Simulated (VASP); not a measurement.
Input:

```xyz
2
Lattice="0.0000 3.2566 3.1264 3.1264 0.0000 3.1264 3.1264 3.2566 0.0000" Properties=species:S:1:pos:R:3 pbc="T T T"
Na     0.0000     0.0000     0.0000
I      3.1264     3.2566     3.1264
```

Method: PBE GGA, VASP's PBE PAW potentials (set 64) (plane waves; VASP). Run with 480 eV cut-off, 6×6×6 Γ-centred mesh, Gaussian smearing of 0.050 eV, potentials Na_pv I.

### Question
Give the stress tensor in GPa (positive for a compressed cell).

### Answer

```
2.20  0.00  0.00
0.00  0.81  0.00
0.00  0.00  2.20
```
The pressure is its mean diagonal, 1.74 GPa.

The compound is NaI in the rock salt structure. This cell was strained or had an atom moved on purpose.
